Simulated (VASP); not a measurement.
Li2Se (antifluorite), at 1.04 of the tabulated volume:

```yaml
crystal:
  lattice:
    - [0.00000, 3.03948, 3.03948]
    - [3.03948, 0.00000, 3.03948]
    - [3.03948, 3.03948, 0.00000]
  atoms:
    - { symbol: Li, position: [0.25000, 0.25000, 0.25000] }
    - { symbol: Li, position: [0.75000, 0.75000, 0.75000] }
    - { symbol: Se, position: [0.00000, 0.00000, 0.00000] }
```

The lowest empty band near X, direction along the valley's axis, from mBJ (TB09) with spin-orbit coupling in VASP (PAW); its two spin partners are averaged. The gap over the points computed is 4.11 eV, and the next band on that side lies 2.68 eV away at the edge.

Settings: 520 eV cut-off, 7×7×7 Γ-centred mesh, Gaussian smearing of 0.050 eV, potentials Li_sv Se.

```
distance from the edge in k (1/Å)  distance in energy (meV)
---------------------------------  ------------------------
0.025                                                   3.6
0.035                                                   7.1
0.050                                                  14.5
0.070                                                  28.4
```

Question: Fit E(1 + αE) = ħ²k²/2m* (ħ²/2m0 = 3.810 eV Å²) and predict the row at 0.095 1/Å.

Answer: The rows don't resolve α, so a parabola serves: the electron mass is m* = 0.657 m0, and so 52.3 meV. The run gave 52.2 meV, -0.1 meV from the fit.

Left out are points under 3 meV from the edge, since the levels carry 0.1 meV, and points farther than half the way to the next band.

The compound is Li2Se in the antifluorite structure. The cell was not relaxed at this level.
